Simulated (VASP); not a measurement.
A snapshot from molecular dynamics of Ba, step 11; the first frame, the perfect lattice, has an electronic free energy F (no ionic kinetic energy) of -1.859 eV/atom. The Γ point alone samples so small a cell crudely.

Given:

```
Ba
1.0
   -7.53000     7.53000     7.53000
    7.53000    -7.53000     7.53000
    7.53000     7.53000    -7.53000
Ba
27
Direct
  0.99807   0.99552   0.99450
  0.00402   0.00262   0.33467
  0.99802   0.00021   0.66797
  0.00192   0.33599   0.99922
  0.00034   0.33730   0.33329
  0.99991   0.33328   0.66753
  0.99812   0.66632   0.00299
  0.00405   0.67178   0.33690
  0.99791   0.66406   0.66737
  0.33309   0.99837   0.00016
  0.33080   0.99670   0.33104
  0.33452   0.00036   0.66807
  0.33484   0.33340   0.00342
  0.33881   0.33385   0.33643
  0.33601   0.33776   0.66869
  0.33006   0.66131   0.99688
  0.33318   0.66713   0.33343
  0.33362   0.66791   0.66414
  0.66688   0.99866   0.00232
  0.66965   0.00331   0.33657
  0.66378   0.99902   0.66790
  0.66748   0.33624   0.99953
  0.66825   0.33384   0.33013
  0.66208   0.32770   0.65987
  0.66401   0.66760   0.00101
  0.66473   0.66530   0.33367
  0.66583   0.66448   0.66230
```

Computed with PBE GGA, VASP's PBE PAW potentials (set 64) (plane waves; VASP). Run with PREC = Normal, LREAL = Auto, ISYM = 0, EDIFF = 1E-5, 300 eV cut-off, 1×1×1 Γ-centred mesh, Fermi-Dirac smearing of 0.10 eV, potentials Ba_sv.

Give F per atom of this frame and the forces (eV/Å).

-1.858 eV/atom.
| atom | Fx | Fy | Fz |
|---|---|---|---|
| Ba1 | 0.05 | 0.01 | 0.01 |
| Ba2 | 0.00 | -0.04 | 0.00 |
| Ba3 | -0.03 | -0.01 | 0.02 |
| Ba4 | -0.02 | 0.01 | -0.03 |
| Ba5 | -0.03 | 0.02 | -0.03 |
| Ba6 | -0.03 | -0.01 | 0.01 |
| Ba7 | -0.01 | -0.02 | 0.00 |
| Ba8 | 0.00 | -0.01 | -0.04 |
| Ba9 | 0.01 | 0.01 | 0.03 |
| Ba10 | 0.00 | 0.00 | 0.01 |
| Ba11 | 0.00 | 0.01 | -0.01 |
| Ba12 | 0.03 | -0.03 | 0.02 |
| Ba13 | -0.03 | -0.02 | 0.00 |
| Ba14 | 0.00 | -0.04 | -0.05 |
| Ba15 | 0.01 | 0.01 | -0.04 |
| Ba16 | 0.02 | -0.01 | 0.03 |
| Ba17 | -0.02 | 0.00 | -0.01 |
| Ba18 | 0.02 | 0.02 | -0.01 |
| Ba19 | 0.02 | -0.01 | 0.02 |
| Ba20 | -0.01 | 0.00 | -0.02 |
| Ba21 | 0.00 | 0.04 | 0.01 |
| Ba22 | -0.03 | 0.02 | 0.01 |
| Ba23 | 0.00 | -0.01 | -0.01 |
| Ba24 | 0.01 | 0.01 | 0.03 |
| Ba25 | 0.00 | 0.02 | 0.04 |
| Ba26 | -0.02 | -0.01 | 0.03 |
| Ba27 | 0.05 | 0.03 | -0.01 |

The cell is a supercell, built from Ba (bcc). Its lattice is the typed one, not relaxed at this level.
